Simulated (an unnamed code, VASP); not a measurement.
# Al6Ge8O25 (glassy 73GeO2-27Al2O3 (mol %)) in two plane-wave programs, part 2 of 2

One calculation is typed for both programs; each brings its own data sets. How far apart do they land? Of the first pair: The structure shown is the start of the unnamed-code relaxation below; VASP solves that cell, so the two are compared at the walk's first step.

VASP 6.6.1 and the unnamed code.

So far. Step 3 (VASP: single point, RPBE, start cell, pair 1): The run ends at a pressure of 10.96 GPa, with forces up to 3.6 eV/Å.

## (4) Differences

Known differences besides the potentials themselves: the cutoff is 420 eV in the unnamed code and 520 eV in VASP (PREC = Accurate, projectors in real space); the unnamed code makes its cores anew for this functional, VASP keeps those of its PBE data sets. Total energies have different zeros and are not compared.

Forces on 9 of the 117 atoms, those with the largest forces and the largest differences (eV/Å; atoms numbered as in POSCAR):

```csv
atom,"unnamed code x, y, z","VASP x, y, z"
Ge4,"-1.334, -1.768, 2.546","-1.280, -1.721, 2.521"
Ge10,"0.022, 3.176, -1.595","0.030, 3.092, -1.598"
Ge22,"0.130, 0.916, 3.338","0.209, 0.910, 3.286"
Ge23,"-0.663, 1.745, -3.212","-0.641, 1.701, -3.097"
O52,"1.068, -0.613, 0.112","0.934, -0.557, 0.176"
O77,"-0.585, 0.044, 0.150","-0.449, 0.031, 0.055"
O83,"1.185, -2.923, 1.944","1.122, -2.802, 1.851"
O84,"1.343, 3.048, -0.645","1.434, 2.947, -0.718"
O86,"1.548, 1.843, -2.658","1.528, 1.780, -2.555"
```

The forces differ by 49 meV/Å r.m.s., which is 4.2 % of the r.m.s. force of 1.160 eV/Å (both taken over all components).

## (5) the unnamed code: relaxation, RPBE

This run makes the geometry at which the two programs are then compared. The cell compared in this pair holds 1690.90 Å³, against 1633.02 Å³ for the pair before.

The structure compared here is the end of the unnamed-code relaxation.

This is the run of step 2 again, met here at its other cell.

## (6) VASP: single point, RPBE, relaxed cell, pair 2

The same cell, functional, mesh and smearing now go to VASP, with its own data sets.

File INCAR:

```
SYSTEM = Al6Ge8O25
PREC = Accurate
ENCUT = 600
EDIFF = 1E-06
NELM = 120
ISMEAR = 0
SIGMA = 0.05
LREAL = Auto
ALGO = Normal
GGA = RP
NBANDS = 512
LORBIT = 11
LWAVE = .FALSE.
LCHARG = .FALSE.
ISIF = 2
LASPH = .TRUE.
GGA_COMPAT = .FALSE.
EFERMI = MIDGAP
NCORE = 4
```

File POSCAR:

```
Al6Ge8O25
1.0
   11.9215910000     -0.1882650000      0.1275050000
   -0.1882650000     11.9725700000      0.0708650000
    0.1275050000      0.0708650000     11.8514440000
Ge Al O
24 18 75
Direct
    0.7998700000      0.5777800000      0.3119700000
    0.2948200000      0.9546400000      0.9949400000
    0.9237500000      0.1612800000      0.4323700000
    0.4033500000      0.5087300000      0.3527400000
    0.5058100000      0.8102700000      0.8582100000
    0.3481500000      0.0246100000      0.6598800000
    0.5122400000      0.7518000000      0.3351700000
    0.2367100000      0.5726500000      0.0665600000
    0.3076500000      0.2756500000      0.2024600000
    0.0352500000      0.2235000000      0.1799200000
    0.4081300000      0.4002600000      0.7569000000
    0.2635900000      0.2289700000      0.9396100000
    0.5434400000      0.3460900000      0.5165900000
    0.7497800000      0.2774400000      0.8776100000
    0.9097900000      0.8326000000      0.2571000000
    0.2828600000      0.8826500000      0.2689700000
    0.2303000000      0.5993400000      0.6453700000
    0.7779900000      0.5262200000      0.7255900000
    0.6813500000      0.3992200000      0.1221100000
    0.6699500000      0.9568100000      0.2095600000
    0.5957400000      0.0600800000      0.7742400000
    0.0095100000      0.4407800000      0.9912600000
    0.5359600000      0.1928800000      0.2878700000
    0.1789800000      0.6288500000      0.3206200000
    0.7655000000      0.9766600000      0.5676800000
    0.6813800000      0.7031200000      0.5239100000
    0.9346500000      0.8333300000      0.5525100000
    0.1171600000      0.1465900000      0.6244900000
    0.9598300000      0.9689600000      0.7759900000
    0.0919200000      0.7802400000      0.0247200000
[... 81 atom lines left out ...]
    0.7490200000      0.3065100000      0.0250900000
    0.8780600000      0.5147200000      0.4298100000
    0.8844200000      0.9438300000      0.6507700000
    0.6148300000      0.5059300000      0.0541600000
    0.9192600000      0.2843700000      0.5095000000
    0.3344900000      0.9329600000      0.1371500000
```

File KPOINTS:

```
Automatic mesh
0
Gamma
1 1 1
0 0 0
```

The projector-augmented-wave data sets are Ge_d, Al and O (PBE family, release 64).

On the command line:

```bash
$ mpirun -np 16 vasp_gam
```

Numbers of over 12 decimals in the logs are rounded to 6 here.

The program printed:

```text
[banner, memory and clock lines left out]
running   16 mpi-ranks, on    1 nodes
[...]
[... a notice as in an earlier step ...]

 LDA part: xc-table for (Slater+PW92), standard interpolation
 POSCAR, INCAR and KPOINTS ok, starting setup
[...]
entering main loop
       N       E                     dE             d eps       ncg     rms          rms(c)
DAV:   1     0.285263381596E+05    0.28526E+05   -0.28726E+05  1280   0.409E+03
DAV:   2     0.592317371841E+04   -0.22603E+05   -0.21469E+05  1024   0.115E+03
DAV:   3    -0.661901298343E+00   -0.59238E+04   -0.55366E+04  1120   0.390E+02
DAV:   4    -0.825948498186E+03   -0.82529E+03   -0.80585E+03  1208   0.161E+02
[...]
DAV:  18    -0.745902686980E+03    0.50252E-05   -0.39352E-05  1368   0.283E-02    0.782E-03
DAV:  19    -0.745902687523E+03   -0.54306E-06   -0.23994E-05  1456   0.131E-02    0.423E-03
DAV:  20    -0.745902686910E+03    0.61335E-06   -0.17455E-06   824   0.854E-03
   1 F= -.74590269E+03 E0= -.74590269E+03  d E =0.000000E+00
```

OUTCAR, selected parts (step 6):

```text
  FREE ENERGIE OF THE ION-ELECTRON SYSTEM (eV)
  ---------------------------------------------------
  free  energy   TOTEN  =      -745.9026869101 eV

  energy  without entropy=     -745.9026869101  energy(sigma->0) =     -745.90268691

[... 1 part as in an earlier step ...]
```

The run ends at a pressure of -0.80 GPa, with forces up to 0.11 eV/Å.

## (7) Side by side

What differs besides the data sets and the points named for the pairs above, as far as they apply: the cutoff is 420 eV in the unnamed code and 600 eV in VASP (PREC = Accurate, projectors in real space). Total energies have different zeros and are not compared.

The two programs side by side:

```csv
quantity,unnamed code,VASP,difference
pressure (GPa),0.00,-0.80,+0.80
gap on the k mesh (eV),2.340,2.321,+0.019
```

Forces on 7 of the 117 atoms, those with the largest forces and the largest differences (eV/Å; atoms numbered as in POSCAR):

```csv
atom,"unnamed code x, y, z","VASP x, y, z"
Ge2,"-0.002, -0.006, -0.008","0.089, 0.014, -0.024"
Ge5,"0.007, -0.005, 0.004","-0.049, -0.095, 0.007"
Ge8,"0.004, 0.003, -0.003","0.082, 0.013, -0.042"
Ge17,"0.000, -0.009, 0.007","0.077, -0.071, 0.039"
Ge21,"-0.004, -0.002, 0.003","-0.022, 0.065, -0.068"
Ge24,"-0.005, -0.008, 0.004","-0.097, 0.019, 0.035"
O77,"-0.001, 0.001, 0.000","0.081, -0.032, -0.043"
```

The forces differ by 31 meV/Å r.m.s., where the r.m.s. force is 0.004 eV/Å in the unnamed code and 0.032 eV/Å in VASP: the atoms lie near their places of rest in the unnamed code, so a percentage would say little (all taken over all components). A gap on the mesh is an upper bound, since the band edges may lie between its points.

## (8) Results

| Item | Value |
| --- | --- |
| r.m.s. force difference (single point, RPBE, start cell, pair 1) | 4.2 % of the r.m.s. force |
| r.m.s. force difference (single point, RPBE, relaxed cell, pair 2) | 31 meV/Å |
| difference in pressure (single point, RPBE, relaxed cell, pair 2) | 0.80 GPa |

**Reading.** The r.m.s. force difference is 31 meV/Å (single point, RPBE, relaxed cell, pair 2), beyond the 12 meV/Å picked in this series as the mark of a large difference. What causes the difference of the single point, RPBE, start cell, pair 1 pair stays open here. What causes the difference of the single point, RPBE, relaxed cell, pair 2 pair stays open here. How closely two codes agree says nothing of how well the functional describes the real material.

[Lines on the potential files, build, host, timing and source positions are cut from VASP's logs without a mark.]

[Logs are printed without paths, hosts, clocks, repeated set-up lines and the standing remarks that a program may print on its own settings, such as how far it seeks lower states.]

[Hosts, paths, dates, database ids (printed as entryN), source tags and the programs' standing remarks are cut or masked in the printed files.]

[VASP runs that did not converge can be left out without a line of their own.]
